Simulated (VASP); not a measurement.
Calculation: rev-vdW-DF2, VASP's PBE PAW potentials (set 64) (plane waves; VASP 6.6.1).

The input files of a VASP run:

**KPOINTS**
```
K-points
0
gamma
14 14 14
```

### INCAR
```
! general
SYSTEM    =  NbN
PREC      =  Accurate
ENCUT     =  520
LREAL     =  .FALSE.
LASPH     =  .TRUE.

! electronic loop
EDIFF     =  1E-7
NELM      =  100
ALGO      =  Normal
LMAXMIX   =  4

! smearing
ISMEAR    =  1
SIGMA     =  0.1

! functional
GGA       =  MK
LUSE_VDW  =  .TRUE.
AGGAC     =  0.0
PARAM1    =  0.1234568
PARAM2    =  0.7114
ZAB_VDW   =  -1.8867

! ions
ISIF      =  2

! output
LWAVE     =  .FALSE.
LCHARG    =  .FALSE.
```

### POSCAR
```
NbN
1
    0.0000000000     2.1798740695     2.1798740695
    2.1798740695     0.0000000000     2.1798740695
    2.1798740695     2.1798740695     0.0000000000
Nb N
1 1
Direct
  0.0000000000   0.0000000000   0.0000000000
  0.5000000000   0.5000000000   0.5000000000
```

POTCAR, in this order: Nb_sv N (PBE.64 set). Program: vasp_std.

Task: What does the run give for the energy per atom (σ→0), pressure, band gap (on the k-mesh)?

Result: 
```
Quantity                                                    Result
------------------------  ----------------------------------------
energy per atom (σ→0)                       -830.0 kJ/mol of atoms
band gap (on the k-mesh)  none (metal, semimetal or under 0.01 eV)
pressure                                                 10.51 GPa
```

### OSZICAR
```
...
DAV:   9    -0.172052309163E+02    0.40785E-02   -0.34090E-02  3770   0.186E+00    0.442E-01
DAV:  10    -0.172054030485E+02   -0.17213E-03   -0.19633E-03  3770   0.589E-01    0.170E-01
DAV:  11    -0.172052996894E+02    0.10336E-03   -0.65055E-04  3448   0.260E-01    0.370E-02
DAV:  12    -0.172052979155E+02    0.17739E-05   -0.33889E-05  3736   0.725E-02    0.717E-03
DAV:  13    -0.172052979865E+02   -0.71027E-07   -0.15833E-06  4445   0.167E-02    0.533E-03
DAV:  14    -0.172052981527E+02   -0.16615E-06   -0.17898E-07  2119   0.656E-03    0.213E-03
DAV:  15    -0.172052981782E+02   -0.25543E-07   -0.55323E-08  1762   0.346E-03
   1 F= -.17205298E+02 E0= -.17205075E+02  d E =-.669630E-03
```

The compound is NbN in the rock salt structure, the cubic δ form, which competes with hexagonal ones. This cell is one point of a volume scan, at 0.97 of the reference volume. VASP warned that the highest band is occupied, so more bands are needed.
